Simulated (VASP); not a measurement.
VASP ran on this input.

File KPOINTS:
```
Automatic mesh
0
Gamma
6 6 6
0 0 0
```

POSCAR:
```
NaCl
1
    0.0000000000     2.8764000000     2.8764000000
    2.8764000000     0.0000000000     2.8764000000
    2.8764000000     2.8764000000     0.0000000000
Na Cl
1 2
Direct
  0.0000000000   0.0000000000   0.0000000000
  0.5000000000   0.5000000000   0.5000000000
  0.5200000000   0.5200000000   0.5200000000
```

**INCAR**
```
SYSTEM = NaCl
PREC = Accurate
ENCUT = 400
EDIFF = 1E-6
NELM = 40
ALGO = Normal
LREAL = .FALSE.
LASPH = .TRUE.
ISMEAR = 0
SIGMA = 0.05
GGA = PE
LWAVE = .FALSE.
LCHARG = .FALSE.
ISIF = 2
```

POTCAR, in this order: Na_pv Cl (PBE.64 set). Program: vasp_std.

The run wrote:

**standard output**
```
 POSCAR found type information on POSCAR NaCl
 POSCAR found :  2 types and       3 ions
 Reading from existing POTCAR
 Reading from existing POTCAR
 LDA part: xc-table for (Slater+PW92), standard interpolation

 -----------------------------------------------------------------------------
|                                                                             |
|           W    W    AA    RRRRR   N    N  II  N    N   GGGG   !!!           |
|           W    W   A  A   R    R  NN   N  II  NN   N  G    G  !!!           |
|           W    W  A    A  R    R  N N  N  II  N N  N  G       !!!           |
|           W WW W  AAAAAA  RRRRR   N  N N  II  N  N N  G  GGG   !            |
|           WW  WW  A    A  R   R   N   NN  II  N   NN  G    G                |
|           W    W  A    A  R    R  N    N  II  N    N   GGGG   !!!           |
|                                                                             |
|     The distance between some ions is very small. Please check the          |
|     nearest-neighbor list in the OUTCAR file.                               |
|     I HOPE YOU KNOW WHAT YOU ARE DOING!                                     |
|                                                                             |
 -----------------------------------------------------------------------------

 POSCAR, INCAR and KPOINTS ok, starting setup
 WAVECAR not read
 entering main loop
       N       E                     dE             d eps       ncg     rms          rms(c)
DAV:   1     0.295753216872E+04    0.29575E+04   -0.10300E+04   980   0.129E+03
DAV:   2     0.268559634303E+04   -0.27194E+03   -0.26282E+03  1394   0.408E+02
DAV:   3     0.264131523683E+04   -0.44281E+02   -0.43944E+02   928   0.171E+02
DAV:   4     0.263992835555E+04   -0.13869E+01   -0.13702E+01  1266   0.380E+01
DAV:   5     0.263989711876E+04   -0.31237E-01   -0.30812E-01  1060   0.449E+00    0.936E+02
DAV:   6     0.268339470382E+04    0.43498E+02   -0.12395E+02  1122   0.742E+01    0.570E+02
DAV:   7     0.268353962127E+04    0.14492E+00   -0.79397E+00  1340   0.158E+01    0.532E+02
DAV:   8     0.268142628179E+04   -0.21133E+01   -0.14673E+01   938   0.189E+01    0.687E+02
DAV:   9     0.268371351768E+04    0.22872E+01   -0.10178E+01   944   0.159E+01    0.427E+01
DAV:  10     0.268368030184E+04   -0.33216E-01   -0.17548E-01  1108   0.290E+00    0.416E+01
DAV:  11     0.268368067398E+04    0.37214E-03   -0.19837E-02  1324   0.779E-01    0.152E+01
DAV:  12     0.268368078487E+04    0.11089E-03   -0.22137E-03  1174   0.242E-01    0.223E+00
DAV:  13     0.268368070455E+04   -0.80322E-04   -0.41298E-04  1116   0.101E-01    0.163E+00
DAV:  14     0.268368067351E+04   -0.31042E-04   -0.36194E-05  1076   0.429E-02    0.432E-01
DAV:  15     0.268368066031E+04   -0.13197E-04   -0.35170E-05  1084   0.420E-02    0.278E-02
DAV:  16     0.268368065970E+04   -0.60862E-06   -0.75567E-07   968   0.737E-03
   1 F= 0.26836807E+04 E0= 0.26836863E+04  d E =-.112766E-01
```

**OUTCAR**
```
------------------------ aborting loop because EDIFF is reached ----------------------------------------
  FORCE on cell =-STRESS in cart. coord.  units (eV):
  Direction    XX          YY          ZZ          XY          YZ          ZX
  --------------------------------------------------------------------------------------
  Total     1155.7712367   1155.7712367   1155.7712367   1165.6569449   1165.6569449   1165.6569449
  in kB    38904.9291369  38904.9291369  38904.9291369  39237.6963533  39237.6963533  39237.6963533
  external PRESSURE =   38904.9291369 kB  Pullay stress =       0.0000000 kB
  volume of cell :       47.60
      direct lattice vectors                 reciprocal lattice vectors
     0.000000000  2.876400000  2.876400000    -0.173828397  0.173828397  0.173828397
     2.876400000  0.000000000  2.876400000     0.173828397 -0.173828397  0.173828397
     2.876400000  2.876400000  0.000000000     0.173828397  0.173828397 -0.173828397
  FREE ENERGIE OF THE ION-ELECTRON SYSTEM (eV)
  ---------------------------------------------------
  free  energy   TOTEN  =      2683.6806597022 eV

  energy  without entropy=     2683.6919363338  energy(sigma->0) =     2683.68629802
```
(Selected blocks of OUTCAR.)

From input and log, find the fault in this run and mend it.

The cause: one atom is typed twice, on or next to the same site. The run ends without an error. To mend it, correct POSCAR.
**POSCAR**
```
NaCl
1
    0.0000000000     2.8764000000     2.8764000000
    2.8764000000     0.0000000000     2.8764000000
    2.8764000000     2.8764000000     0.0000000000
Na Cl
1 1
Direct
  0.0000000000   0.0000000000   0.0000000000
  0.5000000000   0.5000000000   0.5000000000
```
The mended run (PBE GGA, plane waves, VASP's PBE PAW potentials (set 64)) converges, and its OSZICAR ends with
```
   1 F= -.67747290E+01 E0= -.67747290E+01  d E =-.295514E-16
```

In the faulty run, the extra Cl makes the electron count odd (21), and the run is not spin-polarised, which forces a metal. The mended cell has 14 electrons and a gap.
